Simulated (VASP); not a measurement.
```
Ba
1.0
   -2.03180     2.03180     2.03180
    2.03180    -2.03180     2.03180
    2.03180     2.03180    -2.03180
Ba
1
Direct
  0.00000   0.00000   0.00000
```

These are LDA (Ceperley-Alder, Perdew-Zunger), VASP's LDA PAW potentials (set 64) (plane waves; VASP) values and carry that method's errors. Run with 500 eV cut-off, 13×13×13 Γ-centred mesh, first-order Methfessel-Paxton smearing of 0.10 eV, potentials Ba_sv.

Energy and stress use the plane-wave basis of the starting cell.

Problem. The ions, cell shape and volume at an external pressure of 20.0 GPa are relaxed. Give the cell that the relaxation ends in.

Solution. 
```
Ba
1.0
   -1.90633     1.90633     1.90633
    1.90633    -1.90633     1.90633
    1.90633     1.90633    -1.90633
Ba
1
Direct
  0.00000   0.00000   0.00000
```
Space group Im-3m (229), at a tolerance of 0.03 Å.

Problem. How do energy and volume change from the first to the last step?

Solution. The energy (σ→0) changes by +526.6 meV/atom and the volume by -17.4 %, in 4 ionic steps.

```json
[
 {"step": "1", "E(σ→0) (eV)": "-1.7879", "max force (eV/Å)": "0.000", "pressure (GPa)": "9.95", "volume (Å³)": "33.55"},
 {"step": "2", "E(σ→0) (eV)": "-0.7341", "max force (eV/Å)": "0.000", "pressure (GPa)": "30.85", "volume (Å³)": "24.33"},
 {"step": "3", "E(σ→0) (eV)": "-1.2747", "max force (eV/Å)": "0.000", "pressure (GPa)": "19.80", "volume (Å³)": "27.82"},
 {"step": "4", "E(σ→0) (eV)": "-1.2613", "max force (eV/Å)": "0.000", "pressure (GPa)": "20.11", "volume (Å³)": "27.71"}
]
```

The crystal is Ba in the bcc structure. This run relaxes it under an external pressure of 20 GPa, where bcc is a hypothetical phase: real barium leaves this structure at a lower pressure. Symmetry was kept, so distortions that lower it aren't found.
